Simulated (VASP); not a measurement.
**Te2Ir2O: single point with PBE**

Te2Ir2O:

```
Ir Te O
1.0
     5.42990    3.35366    0.00000
     5.42990   -3.35366    0.00000
     0.00000    0.00000   -5.92387
Ir Te O
4 4 2
Cartesian
  1.9222 1.0101 -4.2433
  8.9376 -1.0101 -1.2813
  8.9376 1.0101 -4.2433
  1.9222 -1.0101 -1.2813
  2.3881 0.8263 -2.2072
  8.4717 -0.8263 -5.1692
  8.4717 0.8263 -2.2072
  2.3881 -0.8263 -5.1692
  5.4299 -1.9632 -4.5270
  5.4299 1.9632 -1.5651
```

The cell was built by a generator and needn't be a form met in nature.

* Program: VASP 6.6.1
* Task: single point
* Functional: PBE
* Potentials or basis: VASP PAW PBE potentials, release 64 (Ir, Te, O)
* Cutoff: 520 eV
* k mesh: 3 × 3 × 3
* Occupations: fermi-dirac, width 0.0897 eV
* Spin: no spin polarisation
* Dipole correction: no
* Further INCAR settings: ALGO = Normal; EDIFF = 1e-06; NBANDS = 47

The pressure is 94.0 GPa. The largest force is 14.590 eV/Å. The band gap on the k mesh is none (metal or under the smearing width).

Forces on the atoms (eV/Å):
```
Ir  -14.239   2.650  -1.763
Ir   14.239  -2.650  -1.763
Ir   14.239   2.650  -1.763
Ir  -14.239  -2.650  -1.763
Te   -1.306   1.067   1.789
Te    1.306  -1.067   1.789
Te    1.306   1.067   1.789
Te   -1.306  -1.067   1.789
O     0.000   0.498  -0.053
O     0.000  -0.498  -0.053
```

Stress tensor (GPa, compression positive):
```
 40.37   0.00   0.00
  0.00 119.01   0.00
  0.00   0.00 122.72
```

Levels at points of the mesh, in eV from the Fermi level:
```
           k point  band 33  band 34  band 35  band 36  band 37  band 38  band 39  band 40
(0.00, 0.00, 0.00)    -1.54    -1.42    -0.70    -0.59    -0.38    -0.34     0.36     1.68
```

Run time: 88 s on 1 thread of Intel(R) Xeon(R) Platinum 8559C (Emerald Rapids) (shared host), peak memory 0.35 GiB.

Caveat: the k mesh is coarse (spacing up to 0.37 Å⁻¹), so the values aren't converged; the pressure on the cell as given is tens of GPa; forces of over 1 eV/Å show positions far from the minimum, so gaps and moduli don't describe the material at rest. Spin-orbit coupling is left out, which matters for the levels of Ir, Te.
